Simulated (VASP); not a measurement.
Output of a VASP run:

### OSZICAR
```
       N       E                     dE             d eps       ncg     rms          rms(c)
DAV:   1    -0.371497223615E+02   -0.37150E+02   -0.24862E-02  1248   0.312E-01    0.171E+00
DAV:   2    -0.375683086964E+02   -0.41859E+00   -0.24635E+00  1248   0.296E+00    0.118E+01
DAV:   3    -0.371398154150E+02    0.42849E+00   -0.18540E+00  1376   0.271E+00    0.835E-01
DAV:   4    -0.371423671895E+02   -0.25518E-02   -0.48511E-02  1216   0.437E-01    0.228E-01
DAV:   5    -0.371425306314E+02   -0.16344E-03   -0.30274E-03  1217   0.155E-01    0.246E-01
DAV:   6    -0.371426434507E+02   -0.11282E-03   -0.27471E-04  1296   0.431E-02    0.309E-01
DAV:   7    -0.371426437465E+02   -0.29580E-06   -0.30745E-05  1136   0.143E-02    0.297E-01
DAV:   8    -0.371424944071E+02    0.14934E-03   -0.25459E-04  1248   0.347E-02    0.101E-01
DAV:   9    -0.371424712628E+02    0.23144E-04   -0.64067E-05  1192   0.166E-02    0.326E-02
DAV:  10    -0.371424702197E+02    0.10431E-05   -0.11907E-05   904   0.922E-03    0.256E-02
DAV:  11    -0.371424686555E+02    0.15642E-05   -0.82546E-06   872   0.491E-03    0.765E-03
DAV:  12    -0.371424684915E+02    0.16401E-06   -0.96634E-07   752   0.312E-03
   1 F= -.37142468E+02 E0= -.37140515E+02  d E =-.585971E-02
```

**OUTCAR**
```
------------------------ aborting loop because EDIFF is reached ----------------------------------------
  FORCE on cell =-STRESS in cart. coord.  units (eV):
  Direction    XX          YY          ZZ          XY          YZ          ZX
  --------------------------------------------------------------------------------------
  Total       -1.3139897     -1.3139900      0.0570872      0.0000000      0.0000000      0.0000000
  in kB       -5.7332378     -5.7332388      0.2490844      0.0000000      0.0000000      0.0000000
  external PRESSURE =      -3.7391308 kB  Pullay stress =       0.0000000 kB
  volume of cell :      367.20
      direct lattice vectors                 reciprocal lattice vectors
     3.656927531  0.000000000  0.000000000     0.273453600  0.157878496  0.000000000
    -1.828463765  3.166992418  0.000000000     0.000000000  0.315756992  0.000000000
     0.000000000  0.000000000 31.705837086     0.000000000  0.000000000  0.031539934
 POSITION                                       TOTAL-FORCE (eV/Angst)
 -----------------------------------------------------------------------------------
      1.82847      1.05566     11.58607         0.000000     -0.000000     -0.002722
     -0.00000      2.11133      8.82637        -0.000000      0.000000     -0.006052
      1.82847      1.05566     17.27688         0.000000      0.000000     -0.006324
     -0.00000      2.11133     14.42895        -0.000000     -0.000000      0.006324
      1.82847      1.05566     22.87947         0.000000      0.000000      0.006052
     -0.00000      2.11133     20.11977         0.000000      0.000000      0.002722
 -----------------------------------------------------------------------------------
    total drift:                                0.000000     -0.000000      0.000000
  FREE ENERGIE OF THE ION-ELECTRON SYSTEM (eV)
  ---------------------------------------------------
  free  energy   TOTEN  =       -37.1424684915 eV

  energy  without entropy=      -37.1366087836  energy(sigma->0) =      -37.14051526

 total charge

# of ion       s       p       d       f       tot
--------------------------------------------------
    1        2.277   6.238   0.926   0.007   9.447
    2        2.295   6.132   0.909   0.005   9.340
    3        2.280   6.219   0.915   0.006   9.421
    4        2.280   6.219   0.915   0.006   9.421
    5        2.295   6.132   0.909   0.005   9.340
    6        2.277   6.238   0.926   0.007   9.447
--------------------------------------------------
tot         13.703  37.178   5.499   0.036  56.417
```
(Selected blocks of OUTCAR.)

**POSCAR**
```
Y(001) slab
1
    3.6569275307     0.0000000000     0.0000000000
   -1.8284637654     3.1669924181     0.0000000000
    0.0000000000     0.0000000000    31.7058370863
Y
6
Direct
  0.6666670000   0.3333330000   0.3654237226
  0.3333330000   0.6666670000   0.2783831018
  0.6666670000   0.3333330000   0.5449117734
  0.3333330000   0.6666670000   0.4550882266
  0.6666670000   0.3333330000   0.7216168982
  0.3333330000   0.6666670000   0.6345762774
```

Problem. Write an INCAR and KPOINTS that could have produced this output.

Solution. Several could match; the one computed here: the input of the run itself, PBE GGA, plane waves, VASP's PBE PAW potentials (set 64).

**INCAR**
```
NELM=100   # most electronic steps
LREAL=.FALSE.   # projection in real space or not
GGA=PE
EDIFF=1E-6   # SCF stop (eV)
IDIPOL=3
LASPH=.TRUE.
ALGO=Normal   # blocked Davidson
DIPOL=0.5 0.5 0.5
LDIPOL=.TRUE.
LCHARG=.FALSE.
ENCUT=400
LMAXMIX=4   # l cut-off of mixed one-centre charges
NELMIN=4
LVHAR=.TRUE.
ISMEAR=1
LORBIT=11   # lm-projected
LWAVE=.FALSE.
SYSTEM=Y(001) slab
PREC=Normal
SIGMA=0.1
```

KPOINTS:
```
Automatic mesh
0
G
  9 9 1
```

POTCAR, in this order: Y_sv (PBE.64 set). Program: vasp_std. Read from the step before: WAVECAR.

The cell is a thin slab with vacuum, built from Y (hcp): (001) face.
